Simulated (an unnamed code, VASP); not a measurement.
# Cross-check of Li (Li wire along [111], 4 atoms a period) between VASP and the unnamed code

One calculation is typed for both programs; each brings its own data sets. How far apart do they land? Of the first pair: The structure shown is the start of the unnamed-code relaxation below; VASP solves that cell, so the two are compared at the walk's first step.

Calculated with the unnamed code; plane waves, with VASP 6.6.1 beside it; PBE.

**1. Set-up**

The cell holds 4 atoms: 4 Li. Its edges and angles: a = 11.665 Å, b = 9.609 Å, c = 2.979 Å, α = 90.0°, β = 90.0°, γ = 90.0°. Vacuum lies along a and b. The structure's axis is c.

**2. The unnamed code: relaxation, PBE**

The unnamed code runs on its default PAW (the set named soft_2) files.

The two programs are compared at the cell with which this relaxation starts, whose forces are those of its first step.

The input, input.yaml:

```yaml
crystal:
  lattice:
    - [11.665, 0.0, 0.0]
    - [0.0, 9.609, 0.0]
    - [0.0, 0.0, 2.979127389]
  atoms:
    - { symbol: Li, position: [0.29147021, 0.4999869, 0.0] }
    - { symbol: Li, position: [0.708520759, 0.4999869, 0.0] }
    - { symbol: Li, position: [0.499995485, 0.353834946, 0.333333333] }
    - { symbol: Li, position: [0.499995485, 0.646138853, 0.666666667] }
kpoints:
  mp_grid: { grid: [1, 1, 27] }
scf:
  occupations: { method: fermi_dirac, width: 0.05 }
hamiltonian:
  xc: pbe
relax:
  cell: { fix: [a, b, alpha, beta, gamma] }
  max_steps: 60
```

The run is started by

```sh
dft run input.yaml --threads 8 --pin off --max-ram 16384MiB --backend cpu --events-out ev --progress --plain --runs-dir out
```

Numbers of over 12 decimals in the logs are rounded to 6 here.

The log of the run:

```text
Engine: dft, x86_64-unknown-linux-gnu
Pseudopotentials: kind: paw
Pseudopotential: Li, paw, valence charge 3, recommended cutoff 420 eV (normal), Li.paw
Functional definition: PBE
  parameter kappa = 0.804
  parameter beta = 0.066725
  exchange = pbe_x(kappa = kappa, mu = beta*pi^2/3)
  correlation = pbe_c(beta = beta)
Crystal: 4 atoms, lattice volume = 333.927 Å³
Basis set: ecut = 420 eV, 6463 PW (Γ), exchange–correlation on 160×144×40 points (8 copies of the dense FFT grid, shifted against one another)
Bands: 10, of which v1, the nominal top of the filled ones, is band 6 counted from 1 (5 counted from 0)
Symmetry: 4 space group operations
Space group: P2/m (ITA 10), of the structure as read, at distance tolerance 6.9e-5 Å
k-points: 14 of 27
Non-local potential: Li, projectors of the file, l = 0: 3, l = 1: 2, l = 2: 1
PAW form: soft (Blöchl's): semilocal exchange-correlation on the pseudo side does not see the compensation charge
PAW one-centre angular grid: Li, 110 points (default); XC on 64 Gauss nodes
Initial density: superposition of atomic densities (neutral atoms: chi_scale 0, normalization atom), corrected by the library's trained network
Initial wavefunctions: pseudopotential atomic-orbital guess
Functional: x = pbe(κ = 0.804, μ = 0.219515), c = pbe(β = 0.066725)
SCF iter   1: F=—  HF=-816.646215 eV  |F-HF|=—  |Δ(HF+E_count)|=         —  Δρ=6.44e-4  dr2=8.46e-3  ethr=1.77e-3  ⟨swp⟩=6.5  Hψ=1054  notcnv=0
preconditioner: auto → LDOS  [metal: Δε(μ)=0.059 eV  Ē_g=2.482 eV  σ=0.050 eV  W_gap=0.28  n_scr=20 (ndim 8)  ℏωp=4.1 eV  f_vac=0.439  D(μ)=3.23/eV (n_scr^D=16)  β→1.0]
SCF iter   2: F=—  HF=-816.648582 eV  |F-HF|=—  |Δ(HF+E_count)|=   2.37e-3  Δρ=1.95e-4  dr2=7.01e-4  ethr=7.05e-5  ⟨swp⟩=2.1  Hψ=309  notcnv=0
SCF iter   3: F=—  HF=-816.648944 eV  |F-HF|=—  |Δ(HF+E_count)|=   3.62e-4  Δρ=7.33e-5  dr2=1.30e-4  ethr=5.84e-6  ⟨swp⟩=2.0  Hψ=216  notcnv=0
SCF iter   4: F=—  HF=-816.649171 eV  |F-HF|=—  |Δ(HF+E_count)|=   2.27e-4  Δρ=3.36e-5  dr2=4.73e-5  ethr=1.08e-6  ⟨swp⟩=2.0  Hψ=192  notcnv=0
SCF iter   5: F=—  HF=-816.649211 eV  |F-HF|=—  |Δ(HF+E_count)|=   3.99e-5  Δρ=1.40e-5  dr2=2.99e-6  ethr=3.95e-7  ⟨swp⟩=2.1  Hψ=180  notcnv=0
SCF iter   6: F=—  HF=-816.649217 eV  |F-HF|=—  |Δ(HF+E_count)|=   5.67e-6  Δρ=3.36e-6  dr2=1.16e-7  ethr=2.50e-8  ⟨swp⟩=1.9  Hψ=174  notcnv=0
SCF iter   7: F=-816.649217 eV  HF=-816.649217 eV  |F-HF|=6.30e-8  |Δ(HF+E_count)|=   2.40e-7  Δρ=1.14e-6  dr2=2.00e-8  ethr=8.33e-10  ⟨swp⟩=3.9  Hψ=399  notcnv=0
SCF 1 converged in 7 iterations: F = -816.649217 eV  dr2 = 2.00e-8
  greatest PAW one-centre occupation: 1.000 electrons in one spin orbital (limit 2), on the Li atom at site 1 (counted from 0), in its partial waves of l = 0
relax step   1: F+E_penalty+E_count = -816.64921684 eV  Δ(F+E_penalty+E_count) = +0.000e0 eV  max|allowed force component| = 2.352e-1 eV/Å  Δτ_max = 0.0000 Å  P = -0.112 GPa  Ω = 333.927 Å³  fix = [a, b, alpha, beta, gamma]  reactions: a -0.335, b -0.161 GPa; alpha +0.076 GPa/rad  (7 SCF iters, dr2 threshold 1.00e-7 eV, accepted)
[...]
relax step   3: F+E_penalty+E_count = -816.73053348 eV  Δ(F+E_penalty+E_count) = -2.120e-2 eV  max|allowed force component| = 5.386e-2 eV/Å  Δτ_max = 0.1177 Å  P = +0.155 GPa  Ω = 339.752 Å³  energy of the carried Pulay correction = -8.881e-6 eV  fix = [a, b, alpha, beta, gamma]  reactions: a +0.083, b +0.187 GPa; alpha +0.065 GPa/rad  (6 SCF iters, dr2 threshold 1.29e-7 eV, accepted)
[...]
relax step   4: F+E_penalty+E_count = -816.75681753 eV  Δ(F+E_penalty+E_count) = -2.628e-2 eV  max|allowed force component| = 3.206e-2 eV/Å  Δτ_max = 0.1959 Å  P = +0.152 GPa  Ω = 344.571 Å³  energy of the carried Pulay correction = -1.611e-5 eV  fix = [a, b, alpha, beta, gamma]  reactions: a +0.129, b +0.170 GPa; alpha +0.040 GPa/rad  (6 SCF iters, dr2 threshold 1.81e-7 eV, accepted)
[...]
relax step   5: F+E_penalty+E_count = -816.76413010 eV  Δ(F+E_penalty+E_count) = -7.313e-3 eV  max|allowed force component| = 2.509e-3 eV/Å  Δτ_max = 0.1122 Å  P = +0.079 GPa  Ω = 351.336 Å³  energy of the carried Pulay correction = -2.610e-5 eV  fix = [a, b, alpha, beta, gamma]  reactions: a +0.104, b +0.141 GPa; alpha +0.001 GPa/rad  (6 SCF iters, dr2 threshold 6.42e-8 eV, accepted)
[...]
relax step   6: F+E_penalty+E_count = -816.76414674 eV  Δ(F+E_penalty+E_count) = -1.664e-5 eV  max|allowed force component| = 2.505e-3 eV/Å  Δτ_max = 0.0000 Å  P = +0.079 GPa  Ω = 351.336 Å³  fix = [a, b, alpha, beta, gamma]  reactions: a +0.104, b +0.141 GPa; alpha +0.001 GPa/rad  stress off target by 7.71e-3 GPa on what of the cell is left free  SCF on the basis re-selected at this cell (its energy is not comparable with the rows above)  (7 SCF iters)
basis re-selected at this cell: Δ(F+E_penalty+E_count) = -1.664e-5 eV, ΔP = -0.000 GPa vs the last step (what re-selecting the basis moved, of the pressure what is left beyond the Pulay correction that the steps carried, after the strain that the cell walked since its last selection, with what the two solves' SCF thresholds leave and, on support functions, any second-order correction that the steps lacked; it is no measure of the basis error at this ecutwfc). The dense FFT grid was sized anew with the basis: this SCF ran on 80×72×24 points, the steps before it on 80×72×20, so part of this shift can come from that change (see relax.cell in the input reference). [rest of the remark cut]
SCF converged after 7 iterations
Free energy (F): -816.764147 eV
Harris-Foulkes:  -816.764147 eV  (|F-HF|=6.82e-13)
Internal energy: -816.748460 eV  (E = F + TS)
E sigma→0 (E₀):  -816.756304 eV
Entropy (-TS):   -0.015686 eV (-3.922 meV/atom)
Fermi energy:    -1.761856 eV
--- Per-component energies (eV) ---
  E_band       = -403.526548
  E_kinetic    = 83.045431
  E_local      = -1109.377185  (includes V_loc(G=0)·N_el)
  E_nonlocal   = -133.030324
  E_hartree    = 427.628354
  E_xc         = -38.188125
  E_vxc        = -49.077126  (∫ρ·V_xc dr)
  E_paw        = -83.953322  (= ΣΔE_a)
  E_vpaw       = -50.344068  (= ΣTr[D̂ρ^β])
  E_aug_tail   = 0.000053  (compensation charges beyond the density's cutoff)
  E_ewald      = 37.126657
  E_smearing   = -0.015686  (= −TS)
  E_closure    = 0.000000  (closes the sum)
  Σ components = -816.764147   (vs F -816.764147, Δ=0.00e0)
--- Forces (eV/Å), atoms counted from 1 ---
  atom   1  Li    -0.00250535     0.00000000    -0.00000000
  atom   2  Li     0.00250535     0.00000000     0.00000000
  atom   3  Li    -0.00000000    -0.00084710     0.00083850
  atom   4  Li     0.00000000     0.00084710    -0.00083850
  max |Σ_I F_I| component: 0.00e0 eV/Å
--- Stress (GPa, compression-positive) ---
        0.103689      -0.000000       0.000000
       -0.000000       0.140946      -0.001038
        0.000000      -0.001038      -0.007715
  P = ⅓ Tr σ = 0.0790 GPa (0.790 kbar)
--- Relaxed structure (5 steps of the walk, 5 accepted, 1 SCFs on fresh bases) ---
  F+E_penalty+E_count = -816.76414674 eV   max|allowed force component| = 2.505e-3 eV/Å   (the final SCF, on the basis selected at the relaxed cell)
  cell:  # Å, volume = 351.3363 Å³
    - [11.665, 0.0, 0.0]
    - [0.0, 9.609, 0]
    - [0.0, 0, 3.134441]
  atoms:
    - { symbol: Li, position: [0.318376, 0.49998689975, -1.1645849602685839e-18] }
    - { symbol: Li, position: [0.681624, 0.49998689975, -1.1645849602685839e-18] }
    - { symbol: Li, position: [0.5, 0.356914, 0.499131] }
    - { symbol: Li, position: [0.5, 0.643059, 0.500869] }
```

Run time: 1.6 s. Hardware: 8 threads of AMD EPYC 9R45 (Zen 5), shared host; peak memory 0.7 GiB.

**3. VASP: single point, PBE, start cell, pair 1**

The same cell, functional, mesh and smearing now go to VASP, with its own data sets.

Lines of VASP's logs that name or quote its potential files are left out.

The input, INCAR:

```
SYSTEM = Li
PREC = Accurate
ENCUT = 650
EDIFF = 1E-06
NELM = 120
ISMEAR = -1
SIGMA = 0.05
LREAL = .FALSE.
ALGO = Normal
GGA = PE
NBANDS = 12
LORBIT = 11
LWAVE = .FALSE.
LCHARG = .FALSE.
ISIF = 2
LASPH = .TRUE.
GGA_COMPAT = .FALSE.
```

The input, POSCAR:

```
Li
1.0
   11.6650000000      0.0000000000      0.0000000000
    0.0000000000      9.6090000000      0.0000000000
    0.0000000000      0.0000000000      2.9791270000
Li
4
Direct
    0.2914747535      0.4999868873      0.0000000000
    0.7085252465      0.4999868873      0.0000000000
    0.5000000000      0.3538349464      0.3333332214
    0.5000000000      0.6461388282      0.6666667786
```

The input, KPOINTS:

```
Automatic mesh
0
Gamma
1 1 27
0 0 0
```

PAW data sets: Li_sv (PBE family, release 64).

The run is started by

```sh
mpirun -np 1 vasp_std
```

The log of the run:

```text
[banner, memory and clock lines left out]
running    1 mpi-ranks, on    1 nodes
 distrk:  each k-point on    1 cores,    1 groups
 distr:  one band on    1 cores,    1 groups

 POSCAR found type information on POSCAR Li
 POSCAR found :  1 types and       4 ions
 LDA part: xc-table for (Slater+PW92), standard interpolation
 POSCAR, INCAR and KPOINTS ok, starting setup
 FFT: planning ... GRIDC
 FFT: planning ... GRID_SOFT
 FFT: planning ... GRID
 WAVECAR not read
 entering main loop
       N       E                     dE             d eps       ncg     rms          rms(c)
DAV:   1     0.323755050685E+02    0.32376E+02   -0.66945E+03   376   0.854E+02
DAV:   2     0.750947591475E+01   -0.24866E+02   -0.23530E+02   408   0.157E+02
DAV:   3    -0.462763802457E+01   -0.12137E+02   -0.12001E+02   656   0.545E+01
DAV:   4    -0.637870011185E+01   -0.17511E+01   -0.17439E+01   524   0.381E+01
DAV:   5    -0.671182831473E+01   -0.33313E+00   -0.33282E+00   596   0.108E+01    0.215E+00
DAV:   6    -0.587759050388E+01    0.83424E+00   -0.70469E-01   404   0.411E+00    0.115E+00
DAV:   7    -0.551743565247E+01    0.36015E+00   -0.10183E+00   496   0.324E+00    0.549E-01
DAV:   8    -0.552140180128E+01   -0.39661E-02   -0.93327E-02   460   0.111E+00    0.300E-01
DAV:   9    -0.551384522344E+01    0.75566E-02   -0.21536E-02   472   0.494E-01    0.203E-01
DAV:  10    -0.551187068184E+01    0.19745E-02   -0.71936E-03   472   0.289E-01    0.123E-01
DAV:  11    -0.551773712059E+01   -0.58664E-02   -0.87656E-03   368   0.309E-01    0.608E-02
DAV:  12    -0.552004305277E+01   -0.23059E-02   -0.28007E-03   520   0.166E-01    0.686E-02
DAV:  13    -0.552067443147E+01   -0.63138E-03   -0.14886E-03   492   0.118E-01    0.166E-02
DAV:  14    -0.552142489977E+01   -0.75047E-03   -0.48538E-04   472   0.688E-02    0.266E-02
DAV:  15    -0.552141279121E+01    0.12109E-04   -0.12357E-04   504   0.366E-02    0.940E-03
DAV:  16    -0.552143622507E+01   -0.23434E-04   -0.36056E-05   444   0.231E-02    0.632E-03
DAV:  17    -0.552144037501E+01   -0.41499E-05   -0.44751E-06   532   0.110E-02    0.399E-03
DAV:  18    -0.552144104555E+01   -0.67054E-06   -0.25972E-06   392   0.963E-03
   1 F= -.55214410E+01 E0= -.55084840E+01  d E =-.259140E-01
```

Parts of OUTCAR (step 3):

```text
ion  position               nearest neighbor table
   1  0.291  0.500  0.000-
   2  0.709  0.500  0.000-
   3  0.500  0.354  0.333-
   4  0.500  0.646  0.667-

  LATTYP: Found a simple orthorhombic cell.
 ALAT       =     2.9791270000
 B/A-ratio  =     3.2254415471
 C/A-ratio  =     3.9155766102

 Subroutine GETGRP returns: Found  4 space group operations
 (whereof  2 operations were pure point group operations)

The static configuration has the point symmetry C_1h.
 The point group associated with its full space group is C_2h.

 Found     14 irreducible k-points:

   k-points           NKPTS =     14   k-points in BZ     NKDIM =     14   number of bands    NBANDS=     12

   dimension x,y,z NGX =    98 NGY =   80 NGZ =   28
   dimension x,y,z NGXF=   196 NGYF=  160 NGZF=   56

   ENCUT  =  650.0 eV  47.77 Ry    6.91 a.u.  24.25 19.98  6.19*2*pi/ulx,y,z

   NELECT =      12.0000    total number of electrons

 k-points in reciprocal lattice and weights: Automatic mesh
   0.00000000  0.00000000  0.00000000       0.037
   0.00000000  0.00000000  0.03703704       0.074
   0.00000000  0.00000000  0.07407407       0.074
   0.00000000  0.00000000  0.11111111       0.074
   0.00000000  0.00000000  0.14814815       0.074
   0.00000000  0.00000000  0.18518519       0.074
   0.00000000  0.00000000  0.22222222       0.074
   0.00000000  0.00000000  0.25925926       0.074
   0.00000000  0.00000000  0.29629630       0.074
[...]
0.00000000  0.00000000  0.44444444       0.074
   0.00000000  0.00000000  0.48148148       0.074

 average (electrostatic) potential at core
       1 -68.5191       2 -68.5191       3 -68.2523       4 -68.2523

 E-fermi :  -1.8653

 k-point     1 :       0.0000    0.0000    0.0000
  band No.  band energies     occupation
    ...
      4     -49.1484      2.00000
      5      -4.4521      2.00000
      6      -3.1036      2.00000
      7      -2.3015      1.99968
      8      -1.8933      1.27306
      9      -1.2363      0.00001
     10      -1.0761      0.00000
     11      -0.4527      0.00000
     12       0.6198      0.00000

 k-point     2 :       0.0000    0.0000    0.0370
  band No.  band energies     occupation
    ...
      4     -49.1483      2.00000
      5      -4.4346      2.00000
      6      -3.0857      2.00000
      7      -2.2828      1.99953
      8      -1.8729      1.07562
      9      -1.2134      0.00000
     10      -1.0543      0.00000
     11      -0.4302      0.00000
     12       0.6408      0.00000

 k-point     3 :       0.0000    0.0000    0.0741
  band No.  band energies     occupation
    ...
      4     -49.1481      2.00000
      5      -4.3820      2.00000
      6      -3.0319      2.00000
      7      -2.2266      1.99855
      8      -1.8117      0.51004
      9      -1.1449      0.00000
     10      -0.9890      0.00000
     11      -0.3627      0.00000
     12       0.7038      0.00000

  Total       -0.7895416     -0.4353096      0.2484795      0.0000000     -0.1588937      0.0000000
  in kB       -3.7882066     -2.0886075      1.1922000      0.0000000     -0.7623692      0.0000000
  external PRESSURE =      -1.5615380 kB  Pullay stress =       0.0000000 kB

  energy-cutoff  :      650.00
  volume of cell :      333.93
      direct lattice vectors                 reciprocal lattice vectors
    11.665000000  0.000000000  0.000000000     0.085726532  0.000000000  0.000000000
     0.000000000  9.609000000  0.000000000     0.000000000  0.104069102  0.000000000
     0.000000000  0.000000000  2.979127000     0.000000000  0.000000000  0.335668805

 POSITION                                       TOTAL-FORCE (eV/Angst)
 -----------------------------------------------------------------------------------
      3.40005      4.80437      0.00000         0.154213      0.000000      0.000000
      8.26495      4.80437      0.00000        -0.154213      0.000000      0.000000
      5.83250      3.40000      0.99304         0.000000      0.234744      0.057393
      5.83250      6.20875      1.98609         0.000000     -0.234744     -0.057393
 -----------------------------------------------------------------------------------
    total drift:                                0.000000     -0.000000      0.000000

  FREE ENERGIE OF THE ION-ELECTRON SYSTEM (eV)
  ---------------------------------------------------
  free  energy   TOTEN  =        -5.5214410455 eV

  energy  without entropy=       -5.4955270055  energy(sigma->0) =       -5.50848403

 total charge
# of ion       s       p       d       tot
------------------------------------------
    1        2.036   0.024   0.000   2.060
    2        2.036   0.024   0.000   2.060
    3        2.032   0.030   0.000   2.062
    4        2.032   0.030   0.000   2.062
--------------------------------------------------
tot          8.137   0.107   0.000   8.244

[... 3 further parts left out ...]
```

**4. Comparison**

Known differences besides the potentials themselves: the cutoff is 420 eV in the unnamed code and 650 eV in VASP. Total energies have different zeros and are not compared.

Forces (eV/Å; atoms numbered as in POSCAR):

```
atom        unnamed x, y, z           VASP x, y, z
 Li1    0.157, 0.000, 0.000    0.154, 0.000, 0.000
 Li2   -0.157, 0.000, 0.000   -0.154, 0.000, 0.000
 Li3    0.000, 0.235, 0.057    0.000, 0.235, 0.057
 Li4  0.000, -0.235, -0.057  0.000, -0.235, -0.057
```

The forces differ by 1.1 meV/Å r.m.s., which is 0.9 % of the r.m.s. force of 0.117 eV/Å (both taken over all components).

**5. The unnamed code: relaxation, PBE**

This run makes the geometry at which the two programs are then compared. The cell compared in this pair holds 351.34 Å³, against 333.93 Å³ for the pair before.

The structure compared here is the end of the unnamed-code relaxation.

This is the run of step 2 again, met here at its other cell.

**6. VASP: single point, PBE, cell relaxed in part, pair 2**

The same cell, functional, mesh and smearing now go to VASP, with its own data sets.

INCAR, as its differences from that of step 3:

```diff
@@ -2,3 +2,3 @@
 PREC = Accurate
-ENCUT = 650
+ENCUT = 750
 EDIFF = 1E-06
```

The input, POSCAR:

```
Li
1.0
   11.6650000000      0.0000000000      0.0000000000
    0.0000000000      9.6090000000      0.0000000000
    0.0000000000      0.0000000000      3.1344411549
Li
4
Direct
    0.3183756256      0.4999868998      0.0000000000
    0.6816243744      0.4999868998      0.0000000000
    0.5000000000      0.3569144706      0.4991311495
    0.5000000000      0.6430593289      0.5008688505
```

KPOINTS is that of step 3.

The run is started by

```sh
mpirun -np 1 vasp_std
```

The log of the run:

```text
[... set-up lines as in an earlier step ...]
 entering main loop
       N       E                     dE             d eps       ncg     rms          rms(c)
DAV:   1     0.315879396403E+02    0.31588E+02   -0.68749E+03   384   0.917E+02
DAV:   2     0.668791140631E+01   -0.24900E+02   -0.23549E+02   448   0.156E+02
DAV:   3    -0.498283575327E+01   -0.11671E+02   -0.11523E+02   648   0.565E+01
DAV:   4    -0.663146419648E+01   -0.16486E+01   -0.16444E+01   532   0.374E+01
[...]
DAV:  14    -0.563811421564E+01   -0.28382E-03   -0.13431E-04   380   0.457E-02    0.446E-03
DAV:  15    -0.563812129953E+01   -0.70839E-05   -0.76613E-06   508   0.111E-02    0.223E-03
DAV:  16    -0.563812120896E+01    0.90564E-07   -0.17454E-06   428   0.478E-03
   1 F= -.56381212E+01 E0= -.56302973E+01  d E =-.156478E-01
```

OUTCAR, selected parts (step 6):

```text
  Total        0.1608660      0.2393714     -0.0851425      0.0000000     -0.0022383      0.0000000
  in kB        0.7335875      1.0915905     -0.3882702      0.0000000     -0.0102074      0.0000000
  external PRESSURE =       0.4789693 kB  Pullay stress =       0.0000000 kB

 POSITION                                       TOTAL-FORCE (eV/Angst)
 -----------------------------------------------------------------------------------
      3.71385      4.80437      0.00000        -0.002381      0.000000      0.000000
      7.95115      4.80437      0.00000         0.002381      0.000000      0.000000
      5.83250      3.42959      1.56450         0.000000      0.000165      0.000794
      5.83250      6.17916      1.56994         0.000000     -0.000165     -0.000794
 -----------------------------------------------------------------------------------
    total drift:                                0.000000      0.000001      0.000000

  FREE ENERGIE OF THE ION-ELECTRON SYSTEM (eV)
  ---------------------------------------------------
  free  energy   TOTEN  =        -5.6381212090 eV

  energy  without entropy=       -5.6224734437  energy(sigma->0) =       -5.63029733

[... 1 part as in an earlier step ...]

[... 2 further parts left out ...]
[key lines of the parts left out:]
E-fermi :  -1.8524
```

**7. Differences**

What differs besides the data sets and the points named for the pairs above, as far as they apply: the cutoff is 420 eV in the unnamed code and 750 eV in VASP; the unnamed code's pressure holds a Pulay correction, VASP's none. Total energies have different zeros and are not compared.

Compared:

```
      quantity  unnamed  VASP  difference
pressure (GPa)    0.08  0.05       +0.03
```

**8. Results**

```
r.m.s. force difference (single point, PBE, start cell, pair 1)          : 1.1 meV/Å
difference in pressure (single point, PBE, cell relaxed in part, pair 2) : 0.031 GPa
```

The r.m.s. force difference is 1.1 meV/Å (single point, PBE, start cell, pair 1), within the 12 meV/Å picked in this series as the mark of a large difference. Such differences can come from data sets, numerical settings and the points named under the comparisons, not from the functional's error against experiment.

[Lines on the potential files, build, host, timing and source positions are cut from VASP's logs without a mark.]

[Logs are printed without paths, hosts, clocks, repeated set-up lines and the standing remarks that a program may print on its own settings, such as how far it seeks lower states.]

[Hosts, paths, dates, database ids (printed as entryN), source tags and the programs' standing remarks are cut or masked in the printed files.]

[VASP runs that did not converge can be left out without a line of their own.]
